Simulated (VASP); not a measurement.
An input for the unnamed code (written as the equivalent of a VASP run, and not itself run):

Unnamed-code input:
```yaml
crystal:
  lattice:
    - [2.1651462, -3.7501435, 0.0000000]
    - [2.1651462, 3.7501435, 0.0000000]
    - [0.0000000, 0.0000000, 7.4081580]
  atoms:
    - { symbol: Cd, position: [-0.0057733, 0.9942267, 0.0000000] }
    - { symbol: I, position: [0.3333330, 0.6666670, 0.2318990] }
    - { symbol: I, position: [0.6666670, 0.3333330, 0.7681010] }
kpoints:
  mp_grid: { grid: [6, 6, 4] }
hamiltonian:
  xc: pbe
  pseudopotentials: { kind: paw }
scf:
  occupations: { method: gaussian, width: 0.05 }
  max_iter: 100
output: { forces: true, stress: true, eigenvalues: true }
```

### Question
Translate this input to VASP (INCAR, KPOINTS, POSCAR, choice of POTCAR).

### Answer
This is not unique; one that fits is 
INCAR:
```
# general
SYSTEM  = CdI2
PREC    = Accurate
ENCUT   = 480   # plane-wave cut-off (eV)
LREAL   = .FALSE.   # projection in real space or not
LASPH   = .TRUE.

# electronic loop
EDIFF   = 1E-7   # SCF stop (eV)
NELM    = 100   # most electronic steps
ALGO    = Normal   # blocked Davidson
LMAXMIX = 4

# smearing
ISMEAR  = 0
SIGMA   = 0.05   # width (eV)

# functional
GGA     = PE   # PBE

# ions
ISIF    = 2   # forces and stress, cell fixed

# output
LWAVE   = .FALSE.
LCHARG  = .FALSE.
```

**POSCAR**
```
CdI2
7.4081580
  0.2922651198  -0.5062180780   0.0000000000
  0.2922651198   0.5062180780   0.0000000000
  0.0000000000   0.0000000000   1.0000000046
Cd I
1 2
Cart
  0.2888904618   0.5062180780   0.0000000000
  0.2922651198   0.1687396968   0.2318990088
  0.2922651198  -0.1687396968   0.7681009958
```

File KPOINTS:
```
Automatic mesh
0
G
 6 6 4
0 0 0
```

POTCAR, in this order: Cd I (PBE.64 set). Program: vasp_std.

What does not carry over: each code has its own PAW files, so the cut-off isn't converted (ENCUT is set for VASP's; basis.ecutwfc is left out, and the unnamed code then takes the one that its files recommend); the unnamed code stops its SCF on the density residual and VASP on the energy change (EDIFF).

The compound is CdI2 in the 1T layered structure. This cell was strained or had an atom moved on purpose.
